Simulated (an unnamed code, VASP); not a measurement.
# BAs: VASP beside the unnamed code, part 2 of 2

Aim: how closely do two programs agree when they are given the same cell, functional and k mesh? The cell is generated by rule, not measured, and may not be a known phase. The cell is taken from a series of runs on this material, whose earlier steps may have relaxed, scaled, displaced or heated it; both programs get it as it stands.

VASP 6.6.1 and the unnamed code.

So far: The structure; VASP: relaxation of cell and atoms, PBE, pair 1; the unnamed code: relaxation of cell and atoms, PBE, pair 1; Comparison.

### 5. The unnamed code: relaxation of cell and atoms, PBE, pair 2

Level of this step: the unnamed code beside VASP: Kohn-Sham DFT, plane waves, PBE (unnamed code).

The relaxed volume is the usual yardstick between codes: in a stiff, nearly cubic crystal its relative difference is about their pressure difference at one cell divided by the bulk modulus. Its start cell is another than that of the pair before, and may be another structure of the material.

The cell is taken from a series of runs on this material, whose earlier steps may have relaxed, scaled, displaced or heated it; both programs get it as it stands.

input.yaml reads:

```yaml
crystal:
  lattice:
    - [3.2666355102, 0.0, 0.0]
    - [-1.6333177551, 2.8289893368, 0.0]
    - [0.0, 0.0, 5.4356767354]
  atoms:
    - { symbol: B, position: [0.0, 0.0, 0.0] }
    - { symbol: B, position: [0.0, 0.0, 0.5] }
    - { symbol: As, position: [0.3333333333, 0.6666666667, 0.25] }
    - { symbol: As, position: [0.6666666667, 0.3333333333, 0.75] }
kpoints:
  mp_grid: { grid: [15, 15, 8] }
hamiltonian:
  xc: pbe
  pseudopotentials: { kind: paw, paw: { folder: soft_1 } }
scf:
  occupations: { method: methfessel_paxton, width: 0.2 }
output:
  forces: true
  stress: true
  eigenvalues: true
relax:
  adjacent_minimum: "off"
  f_tol: 0.001
  max_steps: 60
  cell: { stress_tol: 0.01 }
```

Launch:

```sh
$ dft run input.yaml --threads 4 --pin off --max-ram 10240MiB --backend cpu --events-out ev --progress --plain --runs-dir out
```

Numbers of over 12 decimals in the logs are rounded to 6 here.

Log:

```text
[...]
Crystal: 4 atoms, lattice volume = 50.233 Å³
Basis set: ecut = 420 eV, 1003 PW (Γ), exchange–correlation on 48×48×80 points (8 copies of the dense FFT grid, shifted against one another)
Bands: 22, of which v1, the nominal top of the filled ones, is band 18 counted from 1 (17 counted from 0)
Symmetry: 24 space group operations
[...]
k-points: 135 of 1800
[...]
--- Relaxed structure (2 steps of the walk, 2 accepted, 1 SCFs on fresh bases) ---
[...]
cell:  # Å, volume = 50.2310 Å³
    - [3.266826, 0.0, 0]
    - [-1.633413, 2.829154, 0]
    - [0, 0, 5.434873]
  atoms:
    - { symbol: B, position: [0, 0, 0] }
    - { symbol: B, position: [0, 0, 0.5] }
    - { symbol: As, position: [0.333333, 0.666667, 0.25] }
    - { symbol: As, position: [0.666667, 0.333333, 0.75] }
[key lines of the parts left out:]
SCF converged after 5 iterations
Free energy (F): -10020.227651 eV
Fermi energy:    12.148763 eV
P = ⅓ Tr σ = 0.0005 GPa (0.005 kbar)
```

Wall time 5.8 s (4 threads of Arm Neoverse V1, shared host); peak memory 0.42 GiB.

### 6. VASP: relaxation of cell and atoms, PBE, pair 2

The same cell, functional, mesh and smearing now go to VASP, with its own data sets.

INCAR reads:

```
SYSTEM = BAs
PREC = Accurate
ENCUT = 500
EDIFF = 1E-07
NELM = 120
ISMEAR = 1
SIGMA = 0.2
LREAL = .FALSE.
ALGO = Normal
GGA = PE
NBANDS = 14
LORBIT = 11
LWAVE = .FALSE.
LCHARG = .FALSE.
ISIF = 3
IBRION = 2
NSW = 80
EDIFFG = -0.005
LASPH = .TRUE.
GGA_COMPAT = .FALSE.
NELMIN = 4
KPAR = 2
```

POSCAR reads:

```
BAs
1.0
    3.2666360000      0.0000000000      0.0000000000
   -1.6333180000      2.8289890000      0.0000000000
    0.0000000000      0.0000000000      5.4356770000
B As
2 2
Direct
    0.0000000000      0.0000000000      0.0000000000
    0.0000000000      0.0000000000      0.4999999080
    0.3333333922      0.6666667845      0.2499999540
    0.6666666078      0.3333332155      0.7500000460
```

KPOINTS reads:

```
Automatic mesh
0
Gamma
15 15 8
0 0 0
```

The projector-augmented-wave data sets are B and As (PBE family, release 64).

Launch:

```sh
$ mpirun -np 2 vasp_std
```

Log:

```text
[... set-up lines as in an earlier step ...]
 entering main loop
       N       E                     dE             d eps       ncg     rms          rms(c)
DAV:   1     0.380304897841E+02    0.38030E+02   -0.67169E+03  3780   0.986E+02
DAV:   2    -0.168985942056E+02   -0.54929E+02   -0.50074E+02  5054   0.152E+02
DAV:   3    -0.192696339034E+02   -0.23710E+01   -0.23376E+01  5008   0.315E+01
DAV:   4    -0.192856531757E+02   -0.16019E-01   -0.16009E-01  4310   0.265E+00
[...]
DAV:  11    -0.188576851610E+02    0.98781E-06   -0.61770E-06  4566   0.162E-02    0.187E-03
DAV:  12    -0.188576849751E+02    0.18590E-06   -0.64195E-07  4698   0.545E-03    0.836E-04
DAV:  13    -0.188576850309E+02   -0.55786E-07   -0.60230E-09  2436   0.545E-04
   1 F= -.18857685E+02 E0= -.18858046E+02  d E =-.188577E+02
[...]
N       E                     dE             d eps       ncg     rms          rms(c)
DAV:   1    -0.188579690215E+02   -0.28405E-03   -0.55476E-03  4482   0.505E-01    0.682E-02
DAV:   2    -0.188578370361E+02    0.13199E-03   -0.18352E-04  4284   0.991E-02    0.389E-02
DAV:   3    -0.188577843111E+02    0.52725E-04   -0.93464E-05  4420   0.511E-02    0.898E-03
DAV:   4    -0.188577810721E+02    0.32390E-05   -0.63160E-06  4354   0.175E-02    0.392E-03
DAV:   5    -0.188577804780E+02    0.59411E-06   -0.80358E-07  4670   0.588E-03    0.305E-03
DAV:   6    -0.188577806381E+02   -0.16008E-06   -0.67758E-08  2208   0.183E-03    0.455E-04
DAV:   7    -0.188577806445E+02   -0.64123E-08   -0.30728E-08  2082   0.100E-03
   2 F= -.18857781E+02 E0= -.18858142E+02  d E =-.956136E-04
 trial-energy change:   -0.000096  1 .order   -0.000102   -0.000340    0.000137
 step:   0.6970(harm=  0.7133)  dis= 0.00000  next Energy=   -18.857802 (dE=-0.117E-03)
[...]
N       E                     dE             d eps       ncg     rms          rms(c)
DAV:   1    -0.188578166739E+02   -0.36036E-04   -0.50938E-04  4488   0.153E-01    0.207E-02
DAV:   2    -0.188578055338E+02    0.11140E-04   -0.16885E-05  4236   0.300E-02    0.118E-02
DAV:   3    -0.188578022930E+02    0.32407E-05   -0.86061E-06  4444   0.155E-02    0.272E-03
DAV:   4    -0.188578022049E+02    0.88106E-07   -0.57603E-07  4282   0.530E-03
   3 F= -.18857802E+02 E0= -.18858164E+02  d E =-.117174E-03
[...]
reached required accuracy - stopping structural energy minimisation
```

OUTCAR, selected parts (step 6):

```text
  Total        0.0048383      0.0048383     -0.0083537     -0.0000000      0.0000000     -0.0000000
  in kB        0.1539402      0.1539402     -0.2657908     -0.0000000      0.0000000     -0.0000000
  external PRESSURE =       0.0140299 kB  Pullay stress =       0.0000000 kB

 POSITION                                       TOTAL-FORCE (eV/Angst)
 -----------------------------------------------------------------------------------
     -1.63467      2.83132      5.44000        -0.000000      0.000000      0.000000
     -1.63467      2.83132      2.72000        -0.000000      0.000000      0.000000
     -0.00000      1.88755      1.36000        -0.000000      0.000000      0.000000
      1.63467      0.94377      4.08000         0.000000     -0.000000     -0.000000
 -----------------------------------------------------------------------------------
    total drift:                               -0.000000     -0.000000      0.000031

  FREE ENERGIE OF THE ION-ELECTRON SYSTEM (eV)
  ---------------------------------------------------
  free  energy   TOTEN  =       -18.8578022049 eV

  energy  without entropy=      -18.8588869874  energy(sigma->0) =      -18.85816380

[... 1 part as in an earlier step ...]

[... 3 further parts left out ...]
[key lines of the parts left out:]
E-fermi :   7.1400
```

### 7. Comparison

What differs besides the data sets and the points named for the pairs above, as far as they apply: the data sets hold 36 valence electrons in the unnamed code (on its PAW soft_1 files) and 16 in VASP. Total energies have different zeros and are not compared.

Compared:

| quantity | unnamed code | VASP | difference |
| --- | --- | --- | --- |
| volume (Å³) | 50.23 | 50.36 | -0.25 % |
| edge a after relaxation, in the typed setting (Å) | 3.267 | 3.269 | -0.08 % |
| edge c after relaxation, in the typed setting (Å) | 5.435 | 5.440 | -0.09 % |

### 8. VASP: relaxation of cell and atoms, PBE, pair 3

The relaxed volume is the usual yardstick between codes: in a stiff, nearly cubic crystal its relative difference is about their pressure difference at one cell divided by the bulk modulus.

INCAR: that of step 6 with these lines changed.

```diff
@@ -5,4 +5,4 @@
 NELM = 120
-ISMEAR = 1
-SIGMA = 0.2
+ISMEAR = 0
+SIGMA = 0.1
 LREAL = .FALSE.
```

POSCAR reads:

```
BAs
1.0
    3.2624390000      0.0000000000      0.0000000000
   -1.6312200000      2.8253550000      0.0000000000
    0.0000000000      0.0000000000      5.4471750000
B As
2 2
Direct
    0.0000000000      0.0000000000      0.0000000000
    0.0000000000      0.0000000000      0.4999999082
    0.3333334355      0.6666666667      0.2500000459
    0.6666668710      0.3333333333      0.7499999541
```

KPOINTS is that of step 6.

Launch:

```sh
$ mpirun -np 2 vasp_std
```

Log:

```text
[... set-up lines as in an earlier step ...]
 entering main loop
       N       E                     dE             d eps       ncg     rms          rms(c)
DAV:   1     0.375822610708E+02    0.37582E+02   -0.67549E+03  3780   0.987E+02
DAV:   2    -0.168840957650E+02   -0.54466E+02   -0.49612E+02  5108   0.150E+02
DAV:   3    -0.192720370313E+02   -0.23879E+01   -0.23509E+01  5030   0.313E+01
DAV:   4    -0.192876599338E+02   -0.15623E-01   -0.15613E-01  4272   0.264E+00
[...]
DAV:  11    -0.188608539892E+02    0.11635E-05   -0.64662E-06  4632   0.165E-02    0.185E-03
DAV:  12    -0.188608538314E+02    0.15784E-06   -0.66882E-07  4620   0.553E-03    0.818E-04
DAV:  13    -0.188608538862E+02   -0.54801E-07   -0.58772E-09  2478   0.549E-04
   1 F= -.18860854E+02 E0= -.18857859E+02  d E =-.188609E+02
[...]
2 F= -.18861146E+02 E0= -.18858194E+02  d E =-.291793E-03
[...]
3 F= -.18861147E+02 E0= -.18858194E+02  d E =-.293509E-03
[...]
4 F= -.18861213E+02 E0= -.18858272E+02  d E =-.651064E-04
[...]
5 F= -.18861218E+02 E0= -.18858279E+02  d E =-.701301E-04
[...]
reached required accuracy - stopping structural energy minimisation
```

Parts of OUTCAR (step 8):

```text
  Total       -0.0019173     -0.0019173     -0.0007928      0.0000000      0.0000000     -0.0000000
  in kB       -0.0609939     -0.0609939     -0.0252201      0.0000000      0.0000000     -0.0000000
  external PRESSURE =      -0.0490693 kB  Pullay stress =       0.0000000 kB

 POSITION                                       TOTAL-FORCE (eV/Angst)
 -----------------------------------------------------------------------------------
      0.00000      0.00000     -0.00000        -0.000000      0.000000     -0.000000
      0.00000      0.00000      2.71964        -0.000000      0.000000     -0.000000
     -0.00000      1.88784      1.35982         0.000000     -0.000000     -0.000000
      1.63492      0.94392      4.07946        -0.000000      0.000000      0.000000
 -----------------------------------------------------------------------------------
    total drift:                               -0.000161     -0.000000      0.000031

  FREE ENERGIE OF THE ION-ELECTRON SYSTEM (eV)
  ---------------------------------------------------
  free  energy   TOTEN  =       -18.8612175255 eV

  energy  without entropy=      -18.8553406056  energy(sigma->0) =      -18.85827907

[... 2 parts as in an earlier step ...]

[... 2 further parts left out ...]
[key lines of the parts left out:]
E-fermi :   7.1386
```

### 9. The unnamed code: relaxation of cell and atoms, PBE, pair 3

The same cell, functional, mesh and smearing now go to the unnamed code, which takes its cutoff from its data sets.

The cell is taken from a series of runs on this material, whose earlier steps may have relaxed, scaled, displaced or heated it; both programs get it as it stands.

input.yaml reads:

```yaml
crystal:
  lattice:
    - [3.2624393015, 0.0, 0.0]
    - [-1.6312196507, 2.8253553134, 0.0]
    - [0.0, 0.0, 5.4471749505]
  atoms:
    - { symbol: B, position: [0.0, 0.0, 0.0] }
    - { symbol: B, position: [0.0, 0.0, 0.5] }
    - { symbol: As, position: [0.3333333333, 0.6666666667, 0.25] }
    - { symbol: As, position: [0.6666666667, 0.3333333333, 0.75] }
kpoints:
  mp_grid: { grid: [15, 15, 8] }
hamiltonian:
  xc: pbe
  pseudopotentials: { kind: paw, paw: { folder: soft_1 } }
scf:
  occupations: { method: gaussian, width: 0.1 }
output:
  forces: true
  stress: true
  eigenvalues: true
  write_density: true
  write_potential: true
  elf: true
  volumetric_format: npy
relax:
  adjacent_minimum: "off"
  f_tol: 0.005
  max_steps: 80
  cell: { stress_tol: 0.05 }
```

Launch:

```sh
$ dft run input.yaml --threads 4 --pin off --max-ram 10240MiB --backend cpu --events-out ev --progress --plain --runs-dir out
```

Log:

```text
[...]
Crystal: 4 atoms, lattice volume = 50.210 Å³
Basis set: ecut = 420 eV, 1003 PW (Γ), exchange–correlation on 48×48×80 points (8 copies of the dense FFT grid, shifted against one another)
Bands: 22, of which v1, the nominal top of the filled ones, is band 18 counted from 1 (17 counted from 0)
Symmetry: 24 space group operations
[...]
k-points: 135 of 1800
[...]
--- Relaxed structure (3 steps of the walk, 3 accepted, 1 SCFs on fresh bases) ---
[...]
cell:  # Å, volume = 50.2326 Å³
    - [3.266636, -2.8904642325130076e-11, 0]
    - [-1.633318, 2.828989, 0]
    - [0, 0, 5.435677]
  atoms:
    - { symbol: B, position: [0, 0, 0] }
    - { symbol: B, position: [0, 0, 0.500000] }
    - { symbol: As, position: [0.333333, 0.666667, 0.250000] }
    - { symbol: As, position: [0.666667, 0.333333, 0.75] }
[key lines of the parts left out:]
SCF converged after 5 iterations
Free energy (F): -10020.231063 eV
Fermi energy:    12.148126 eV
P = ⅓ Tr σ = 0.0025 GPa (0.025 kbar)
```

Elapsed: 7.8 s, on 4 threads of Arm Neoverse V1, shared host; peak memory 0.45 GiB.

### 10. Comparison

What differs besides the data sets and the points named for the pairs above, as far as they apply: the data sets hold 36 valence electrons in the unnamed code (on its PAW soft_1 files) and 16 in VASP. Total energies have different zeros and are not compared.

Both answers:

| quantity | unnamed code | VASP | difference |
| --- | --- | --- | --- |
| volume (Å³) | 50.23 | 50.36 | -0.26 % |
| edge a after relaxation, in the typed setting (Å) | 3.267 | 3.270 | -0.10 % |
| edge c after relaxation, in the typed setting (Å) | 5.436 | 5.439 | -0.07 % |

### 11. Outcome

| Quantity | Value |
| --- | --- |
| difference in edge c after relaxation, in the typed setting (relaxation of cell and atoms, PBE, pair 1) | 0.73 % |
| difference in volume (relaxation of cell and atoms, PBE, pair 2) | -0.25 % |
| difference in volume (relaxation of cell and atoms, PBE, pair 3) | -0.26 % |

**Reading.** The difference in edge c after relaxation, in the typed setting is 0.73 % (relaxation of cell and atoms, PBE, pair 1), within the 1.2 % picked in this series as the mark of a large difference, as far as the stopping tolerances let one tell. The data sets hold unlike numbers of valence electrons (36 in the unnamed code and 16 in VASP), so part of the differences may come from the potentials. 1 further pair of this series is not shown here. Such differences can come from data sets, numerical settings and the points named under the comparisons, not from the functional's error against experiment.

[Lines on the potential files, build, host, timing and source positions are cut from VASP's logs without a mark.]

[Logs are printed without paths, hosts, clocks, repeated set-up lines and the standing remarks that a program may print on its own settings, such as how far it seeks lower states.]

[Hosts, paths, dates, database ids (printed as entryN), source tags and the programs' standing remarks are cut or masked in the printed files.]

[VASP runs that did not converge can be left out without a line of their own.]
